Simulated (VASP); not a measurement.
VASP runs on TcOs$_{2}$ (space group I4/mmm) share one base input (PBE GGA, plane waves, VASP's PBE PAW potentials (set 64)) and change the settings named in each case.

KPOINTS:
```
Automatic mesh
0
Gamma
7 7 7
0 0 0
```

### INCAR
```
SYSTEM = TcOs2
PREC = Accurate; ENCUT = 300; LREAL = .FALSE.
LASPH = .TRUE.
EDIFF = 1E-6; NELM = 100; ALGO = Normal
LMAXMIX = 6
ISMEAR = 0; SIGMA = 0.1
GGA = PE
ISIF = 2
LWAVE = .FALSE.; LCHARG = .FALSE.
```

POSCAR:
```
TcOs2
4.032410
 -0.4085730370   0.4085730370   1.0000000000
  0.4085730370  -0.4085730370   1.0000000000
  0.4085730370   0.4085730370  -1.0000000000
Tc Os
1 2
Cartesian
  0.0000000000   0.0000000000   0.0000000000
  0.0000000000  -0.0000000000   0.6706000000
 -0.0000000000   0.0000000000   1.3294000000
```

POTCAR, in this order: Tc_pv Os (PBE.64 set). Program: vasp_std.

| change | E(σ→0) (eV/atom) | pressure (GPa) | largest force (eV/Å) | −TS (eV) |
|---|---|---|---|---|
| base run | -10.3481 | 4.09 | 0.293 | -0.0324 |
| GGA = PS | -11.2892 | (withheld) | (withheld) | (withheld) |
| GGA_COMPAT = .FALSE., LNONCOLLINEAR = .TRUE., LSORBIT = .TRUE., MAGMOM = 0.0 0.0 0.0 0.0 0.0 0.0 0.0 0.0 0.0, program vasp_ncl | -10.6190 | 4.54 | 0.317 | -0.0279 |
| KPOINTS 6×6×6 Γ-centred mesh | -10.3339 | 4.36 | 0.308 | -0.0302 |

### Question
Some entries are withheld; supply them.

### Answer

- GGA = PS, pressure (GPa): -5.87
- GGA = PS, largest force (eV/Å): 0.291
- GGA = PS, −TS (eV): -0.0328

Energies of different potentials or functionals have different zeros.  Unless said otherwise, spin-orbit coupling is left out, though it shifts the bands of the heavy elements here. At 300 eV the pressure can carry a Pulay error.

Left out are runs that ran out of time, are held back, or changed the cell or the kind of run, fixed moments of cells without a moment, rows past the twelfth, gaps on odd meshes, pressures of charged cells and columns that move by less than the noise.

The structure was generated: TcOs2 was put into an ordered model structure, which need not be its known phase. The cell was not relaxed at this level, forces remain on its atoms, its lattice was scaled by up to 2.5 %.
